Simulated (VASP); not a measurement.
A cell of GaNi (space group Pm-3m) near equilibrium:

```
CELL_PARAMETERS angstrom
      2.87406     0.00000     0.00000
      0.00000     2.87406     0.00000
      0.00000     0.00000     2.87406
ATOMIC_POSITIONS crystal
  Ga 0.00000 0.00000 0.00000
  Ni 0.50000 0.50000 0.50000
```

The numbers are results of r2SCAN meta-GGA, VASP's PBE PAW potentials (set 64) (plane waves; VASP), not measurements.

| run | ΔE (meV/atom) | σxx | σyy | σzz | largest shear component, with its sign (GPa) | largest force (eV/Å) |
|---|---|---|---|---|---|---|
| as it is | 0.0 | 0.93 | 0.93 | 0.93 | 0.00 | 0.000 |
| after one change | 2.4 | 3.74 | 3.61 | 3.74 | 0.00 | 0.000 |
Stress is in GPa, positive when the cell is compressed.

Q: What was changed between the two runs?
A. atom 2 (Ni) moved by 0.075 Å along x
B. biaxial strain of +3.0 % in the yz plane
C. uniaxial strain of -1.5 % along y
D. isotropic strain of +3.0 %

A: C, uniaxial strain of -1.5 % along y

The compression gives positive stresses and, by symmetry, no forces. That σyy rises slightly less than σxx and σzz would mean C11 < C12, a cubic cell unstable to tetragonal strain. So small a difference can come from the k-mesh, smearing or real-space grid, whose convergence wasn't tested here, so it doesn't show such an instability.

The structure comes from a computed database's GaNi entry (Pm-3m); how it stands against other phases isn't given here. The run is not spin-polarised, so no magnetic state was tried. The electron count is odd and the run is not spin-polarised, which forces a metal.
